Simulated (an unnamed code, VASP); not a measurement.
# Cross-check of Ta (100) between VASP and the unnamed code, part 2 of 2

One calculation is typed for both programs; each brings its own data sets. How far apart do they land? Of the first pair: The cell is taken from a series of runs on this material, whose earlier steps may have relaxed, scaled, displaced or heated it; both programs get it as it stands.

VASP 6.6.1 and the unnamed code.

So far. Step 4 (Differences): The forces differ by 2.6 meV/Å r.m.s., which is 0.8 % of the r.m.s. force of 0.351 eV/Å (both taken over all components). Where the cell holds vacuum, a pressure given here is an average over it and none of the material.

## 5. The unnamed code: relaxation, PBE

Level of this step: the unnamed code beside VASP: Kohn-Sham DFT, plane waves, PBE (unnamed code).

The two programs are compared at the cell with which this relaxation starts, whose forces are those of its first step.

The structure compared here is the start of the unnamed-code relaxation; VASP solves that cell, so the two are compared at the walk's first step.

input.yaml

```yaml
crystal:
  lattice:
    - [3.31, 0.0, 0.0]
    - [0.0, 3.31, 0.0]
    - [0.0, 0.0, 27.24]
  atoms:
    - { symbol: Ta, position: [0.0, 0.0, 0.2569750367] }
    - { symbol: Ta, position: [0.5, 0.5, 0.3177312775] }
    - { symbol: Ta, position: [0.0, 0.0, 0.3784875184] }
    - { symbol: Ta, position: [0.5, 0.5, 0.4392437592] }
    - { symbol: Ta, position: [0.0, 0.0, 0.5] }
    - { symbol: Ta, position: [0.5, 0.5, 0.5607562408] }
    - { symbol: Ta, position: [0.0, 0.0, 0.6215124816] }
    - { symbol: Ta, position: [0.5, 0.5, 0.6822687225] }
    - { symbol: Ta, position: [0.0, 0.0, 0.7430249633] }
kpoints:
  mp_grid: { grid: [10, 10, 1] }
hamiltonian:
  xc: pbe
scf:
  occupations: { method: fermi_dirac, width: 0.1 }
efield:
  axis: 3
  dipole_correction: true
  ramp_width: 0.05
relax:
  f_tol: 0.02
  max_steps: 60
  constraints: [{ sites: [0, 1, 2, 3] }]
output:
  write_potential: true
  write_density: true
  volumetric_format: npy
```

On the command line:

```console
$ dft run input.yaml --threads 4 --pin off --max-ram 8192MiB --backend cpu --events-out ev --progress --plain --runs-dir out
```

Numbers of over 12 decimals in the logs are rounded to 6 here.

What it wrote:

```text
[...]
Crystal: 9 atoms, lattice volume = 298.444 Å³
Basis set: ecut = 420 eV, 5899 PW (Γ), exchange–correlation on 48×48×384 points (8 copies of the dense FFT grid, shifted against one another)
Bands: 71, of which v1, the nominal top of the filled ones, is band 59 counted from 1 (58 counted from 0)
Symmetry: 8 space group operations
k-points: 21 of 100
[...]
- { symbol: Ta, position: [0.5, 0.5, 0.317731] }
    - { symbol: Ta, position: [0.0, 0.0, 0.3784875184] }
    - { symbol: Ta, position: [0.5, 0.5, 0.4392437592] }
    - { symbol: Ta, position: [0, 0.0, 0.500435] }
    - { symbol: Ta, position: [0.5, 0.5, 0.560823] }
    - { symbol: Ta, position: [0, 0.0, 0.623578] }
    - { symbol: Ta, position: [0.5, 0.5, 0.684553] }
    - { symbol: Ta, position: [0, 0.0, 0.738084] }
[key lines of the parts left out:]
SCF converged after 6 iterations
Free energy (F): -89386.854284 eV
Fermi energy:    8.574948 eV
Dipole field:    D = 0.007059 V/Å  (p = 0.011642 e·Å, saw-weighted, corrected)
Work function:   Φ+ = 3.8021 eV   Φ− = 3.9944 eV
```

The job ended after 40 s (4 threads of Arm Neoverse V2, shared host; peak memory 0.87 GiB).

## 6. VASP: single point, PBE, start cell, pair 2

The same cell, functional, mesh and smearing now go to VASP, with its own data sets.

INCAR

```
SYSTEM = Ta
PREC = Accurate
ENCUT = 400
EDIFF = 1E-06
NELM = 120
ISMEAR = -1
SIGMA = 0.1
LREAL = .FALSE.
ALGO = Normal
GGA = PE
NBANDS = 61
LASPH = .TRUE.
LORBIT = 11
LWAVE = .FALSE.
LCHARG = .FALSE.
ISIF = 2
LDIPOL = .TRUE.
IDIPOL = 3
DIPOL = 0.5 0.5 0.5
LVHAR = .TRUE.
GGA_COMPAT = .FALSE.
NELMDL = -8
KPAR = 2
```

POSCAR

```
Ta
1.0
    3.3100000000      0.0000000000      0.0000000000
    0.0000000000      3.3100000000      0.0000000000
    0.0000000000      0.0000000000     27.2400000000
Ta
9
Direct
    0.0000000000      0.0000000000      0.2569750367
    0.5000000000      0.5000000000      0.3177312775
    0.0000000000      0.0000000000      0.3784875184
    0.5000000000      0.5000000000      0.4392437592
    0.0000000000      0.0000000000      0.5000000000
    0.5000000000      0.5000000000      0.5607562408
    0.0000000000      0.0000000000      0.6215124816
    0.5000000000      0.5000000000      0.6822687225
    0.0000000000      0.0000000000      0.7430249633
```

KPOINTS

```
Automatic mesh
0
Gamma
10 10 1
0 0 0
```

Potentials, in the order of the species: Ta_pv (PBE family, release 64).

On the command line:

```console
$ mpirun -np 2 vasp_std
```

What it wrote:

```text
[... set-up lines as in an earlier step ...]
 entering main loop
       N       E                     dE             d eps       ncg     rms          rms(c)
DAV:   1     0.819356676123E+03    0.81936E+03   -0.50518E+04  3234   0.126E+03
DAV:   2    -0.726662174829E+02   -0.89202E+03   -0.86952E+03  2928   0.390E+02
DAV:   3    -0.111376389924E+03   -0.38710E+02   -0.37132E+02  3340   0.704E+01
DAV:   4    -0.112948211833E+03   -0.15718E+01   -0.15469E+01  3468   0.126E+01
[...]
DAV:  30    -0.102783936661E+03   -0.47978E-05   -0.65407E-07  1794   0.278E-03    0.435E-04
DAV:  31    -0.102783938777E+03   -0.21159E-05   -0.24595E-07  1697   0.103E-03    0.287E-04
DAV:  32    -0.102783938978E+03   -0.20165E-06   -0.46189E-08  1671   0.610E-04
   1 F= -.10278394E+03 E0= -.10261742E+03  d E =-.333042E+00
```

OUTCAR, selected parts (step 6):

```text
  Total       -5.2442029     -5.2442029     -3.1702815      0.0000000      0.0000000      0.0000000
  in kB      -28.1531489    -28.1531489    -17.0194420      0.0000000      0.0000000      0.0000000
  external PRESSURE =     -24.4419133 kB  Pullay stress =       0.0000000 kB

 POSITION                                       TOTAL-FORCE (eV/Angst)
 -----------------------------------------------------------------------------------
      0.00000      0.00000      7.00000         0.000000     -0.000000      1.268864
      1.65500      1.65500      8.65500         0.000000      0.000000     -1.206411
      0.00000      0.00000     10.31000        -0.000000      0.000000     -0.404429
      1.65500      1.65500     11.96500         0.000000      0.000000      0.277132
      0.00000      0.00000     13.62000         0.000000      0.000000     -0.000000
      1.65500      1.65500     15.27500         0.000000     -0.000000     -0.277132
      0.00000      0.00000     16.93000        -0.000000      0.000000      0.404429
      1.65500      1.65500     18.58500         0.000000      0.000000      1.206411
      0.00000      0.00000     20.24000         0.000000     -0.000000     -1.268864
 -----------------------------------------------------------------------------------
    total drift:                                0.000000     -0.000000     -0.000000

  FREE ENERGIE OF THE ION-ELECTRON SYSTEM (eV)
  ---------------------------------------------------
  free  energy   TOTEN  =      -102.7839389782 eV

  energy  without entropy=     -102.4508967475  energy(sigma->0) =     -102.61741786

[... 2 parts as in an earlier step ...]

[... 1 further part left out ...]
[key lines of the parts left out:]
E-fermi :   1.4017
```

## 7. Comparison

What differs besides the data sets and the points named for the pairs above, as far as they apply: the data sets hold 117 valence electrons in the unnamed code (on its default PAW (the set named soft_2) files) and 99 in VASP. Total energies have different zeros and are not compared.

Forces (eV/Å; atoms numbered as in POSCAR):

| atom | unnamed code x, y, z | VASP x, y, z |
| --- | --- | --- |
| Ta1 | 0.000, 0.000, 1.269 | 0.000, 0.000, 1.269 |
| Ta2 | 0.000, 0.000, -1.196 | 0.000, 0.000, -1.206 |
| Ta3 | 0.000, 0.000, -0.403 | 0.000, 0.000, -0.404 |
| Ta4 | 0.000, 0.000, 0.277 | 0.000, 0.000, 0.277 |
| Ta5 | 0.000, 0.000, 0.000 | 0.000, 0.000, 0.000 |
| Ta6 | 0.000, 0.000, -0.277 | 0.000, 0.000, -0.277 |
| Ta7 | 0.000, 0.000, 0.403 | 0.000, 0.000, 0.404 |
| Ta8 | 0.000, 0.000, 1.196 | 0.000, 0.000, 1.206 |
| Ta9 | 0.000, 0.000, -1.269 | 0.000, 0.000, -1.269 |

The forces differ by 2.9 meV/Å r.m.s., which is 0.6 % of the r.m.s. force of 0.495 eV/Å (both taken over all components). Where the cell holds vacuum, a pressure given here is an average over it and none of the material.

## 8. The unnamed code: relaxation, PBE

This run makes the geometry at which the two programs are then compared.

The structure compared here is the end of the unnamed-code relaxation.

This is the run of step 5 again, met here at its other cell.

## 9. VASP: single point, PBE, relaxed atoms in a fixed cell, pair 3

The same cell, functional, mesh and smearing now go to VASP, with its own data sets.

Edit INCAR of step 6 so:

```diff
@@ -18,3 +18,3 @@
 IDIPOL = 3
-DIPOL = 0.5 0.5 0.5
+DIPOL = 0.5 0.5 0.501
 LVHAR = .TRUE.
```

POSCAR

```
Ta
1.0
    3.3100000000      0.0000000000      0.0000000000
    0.0000000000      3.3100000000      0.0000000000
    0.0000000000      0.0000000000     27.2400000000
Ta
9
Direct
    0.0000000000      0.0000000000      0.2569750367
    0.5000000000      0.5000000000      0.3177312775
    0.0000000000      0.0000000000      0.3784875184
    0.5000000000      0.5000000000      0.4392437592
    0.0000000000      0.0000000000      0.5004354045
    0.5000000000      0.5000000000      0.5608226088
    0.0000000000      0.0000000000      0.6235777454
    0.5000000000      0.5000000000      0.6845525598
    0.0000000000      0.0000000000      0.7380838921
```

KPOINTS is that of step 6.

On the command line:

```console
$ mpirun -np 2 vasp_std
```

What it wrote:

```text
[... set-up lines as in an earlier step ...]
 entering main loop
       N       E                     dE             d eps       ncg     rms          rms(c)
[... 39 cycles as in an earlier step ...]
   1 F= -.10292888E+03 E0= -.10277035E+03  d E =-.317060E+00
```

OUTCAR, selected parts (step 9):

```text
[... 6 parts as in an earlier step ...]

[... 1 further part left out ...]
[key lines of the parts left out:]
E-fermi :   1.4270
```

## 10. Comparison

What differs besides the data sets and the points named for the pairs above, as far as they apply: the data sets hold 117 valence electrons in the unnamed code (on its default PAW (the set named soft_2) files) and 99 in VASP. Total energies have different zeros and are not compared.

Both answers:

| quantity | unnamed code | VASP | difference |
| --- | --- | --- | --- |
| work function, lower of the two faces (eV) | 3.80 | 3.80 | 0.00 |
| work function, higher of the two faces (eV) | 3.99 | 3.99 | 0.00 |

Forces (eV/Å; atoms numbered as in POSCAR):

| atom | unnamed code x, y, z | VASP x, y, z |
| --- | --- | --- |
| Ta1 | 0.000, 0.000, 1.270 | 0.000, 0.000, 1.269 |
| Ta2 | 0.000, 0.000, -1.183 | 0.000, 0.000, -1.194 |
| Ta3 | 0.000, 0.000, -0.423 | 0.000, 0.000, -0.424 |
| Ta4 | 0.000, 0.000, 0.336 | 0.000, 0.000, 0.336 |
| Ta5 | 0.000, 0.000, 0.000 | 0.000, 0.000, 0.001 |
| Ta6 | 0.000, 0.000, 0.001 | 0.000, 0.000, 0.002 |
| Ta7 | 0.000, 0.000, -0.001 | 0.000, 0.000, -0.002 |
| Ta8 | 0.000, 0.000, 0.001 | 0.000, 0.000, 0.005 |
| Ta9 | 0.000, 0.000, -0.001 | 0.000, 0.000, 0.007 |

The forces differ by 2.6 meV/Å r.m.s., which is 0.8 % of the r.m.s. force of 0.351 eV/Å (both taken over all components). Where the cell holds vacuum, a pressure given here is an average over it and none of the material.

## 11. Summary of results

- r.m.s. force difference (single point, PBE, pair 1): 0.75 % of the r.m.s. force
- r.m.s. force difference (single point, PBE, start cell, pair 2): 0.58 % of the r.m.s. force
- r.m.s. force difference (single point, PBE, relaxed atoms in a fixed cell, pair 3): 0.75 % of the r.m.s. force

**Reading.** The r.m.s. force difference is 0.75 % of the r.m.s. force (single point, PBE, pair 1), within the 3 % picked in this series as the mark of a large difference. The data sets hold unlike numbers of valence electrons (117 in the unnamed code and 99 in VASP), so part of the differences may come from the potentials. Pairs 1 and 3 hold one cell, so they aren't independent. How closely two codes agree says nothing of how well the functional describes the real material.

[Lines on the potential files, build, host, timing and source positions are cut from VASP's logs without a mark.]

[Logs are printed without paths, hosts, clocks, repeated set-up lines and the standing remarks that a program may print on its own settings, such as how far it seeks lower states.]

[Hosts, paths, dates, database ids (printed as entryN), source tags and the programs' standing remarks are cut or masked in the printed files.]

[VASP runs that did not converge can be left out without a line of their own.]
